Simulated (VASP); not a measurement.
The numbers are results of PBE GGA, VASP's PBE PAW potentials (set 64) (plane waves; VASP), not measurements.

VASP input:

File POSCAR:
```
KCl
6.251760
  0.0000000000   0.4999999867   0.4999999867
  0.4999999867   0.0000000000   0.4999999867
  0.4999999867   0.4999999867   0.0000000000
K Cl
1 1
Cartesian
  0.0000000000   0.0000000000   0.0000000000
  0.4999999867   0.4999999867   0.4999999867
```

### KPOINTS
```
Automatic mesh
0
Gamma
6 6 6
0 0 0
```

**INCAR**
```
SYSTEM = KCl
PREC = Accurate
ENCUT = 520
EDIFF = 1E-6
NELM = 100
ALGO = Normal
LREAL = .FALSE.
LASPH = .TRUE.
ISMEAR = 0
SIGMA = 0.05
GGA = PE
LWAVE = .TRUE.
LCHARG = .FALSE.
```

POTCAR, in this order: K_sv Cl (PBE.64 set). Program: vasp_std.

What VASP printed:

### OSZICAR
```
       N       E                     dE             d eps       ncg     rms          rms(c)
DAV:   1     0.109759810707E+03    0.10976E+03   -0.72352E+03   384   0.119E+03
DAV:   2    -0.849454010042E+00   -0.11061E+03   -0.10357E+03   500   0.279E+02
DAV:   3    -0.688028163793E+01   -0.60308E+01   -0.60006E+01   484   0.621E+01
DAV:   4    -0.708110066816E+01   -0.20082E+00   -0.20059E+00   676   0.103E+01
DAV:   5    -0.708233043491E+01   -0.12298E-02   -0.12297E-02   492   0.884E-01    0.343E+00
DAV:   6    -0.679693437265E+01    0.28540E+00   -0.54432E-01   472   0.409E+00    0.281E+00
DAV:   7    -0.678232829558E+01    0.14606E-01   -0.13374E-01   484   0.225E+00    0.162E+00
DAV:   8    -0.679468132886E+01   -0.12353E-01   -0.19704E-02   516   0.124E+00    0.188E-01
DAV:   9    -0.679537234183E+01   -0.69101E-03   -0.98480E-04   508   0.216E-01    0.105E-01
DAV:  10    -0.679606711236E+01   -0.69477E-03   -0.72154E-04   432   0.211E-01    0.127E-02
DAV:  11    -0.679607587224E+01   -0.87599E-05   -0.16558E-05   544   0.303E-02    0.707E-03
DAV:  12    -0.679607853851E+01   -0.26663E-05   -0.38812E-06   464   0.158E-02    0.187E-03
DAV:  13    -0.679607862248E+01   -0.83965E-07   -0.21722E-07   384   0.408E-03
   1 F= -.67960786E+01 E0= -.67960786E+01  d E =-.360411E-18
```

OUTCAR:
```
------------------------ aborting loop because EDIFF is reached ----------------------------------------
  FORCE on cell =-STRESS in cart. coord.  units (eV):
  Direction    XX          YY          ZZ          XY          YZ          ZX
  --------------------------------------------------------------------------------------
  Total        0.4550280      0.4550280      0.4550280     -0.0000000     -0.0000000      0.0000000
  in kB       11.9344346     11.9344346     11.9344346     -0.0000000     -0.0000000      0.0000000
  external PRESSURE =      11.9344346 kB  Pullay stress =       0.0000000 kB
  volume of cell :       61.09
      direct lattice vectors                 reciprocal lattice vectors
     0.000000000  3.125879917  3.125879917    -0.159954961  0.159954961  0.159954961
     3.125879917  0.000000000  3.125879917     0.159954961 -0.159954961  0.159954961
     3.125879917  3.125879917  0.000000000     0.159954961  0.159954961 -0.159954961
  FREE ENERGIE OF THE ION-ELECTRON SYSTEM (eV)
  ---------------------------------------------------
  free  energy   TOTEN  =        -6.7960786225 eV

  energy  without entropy=       -6.7960786225  energy(sigma->0) =       -6.79607862
```
(Selected blocks of OUTCAR.)

The compound is KCl in the rock salt structure. The cell was held fixed and is smaller than PBE's own equilibrium cell, as the positive pressure shows.
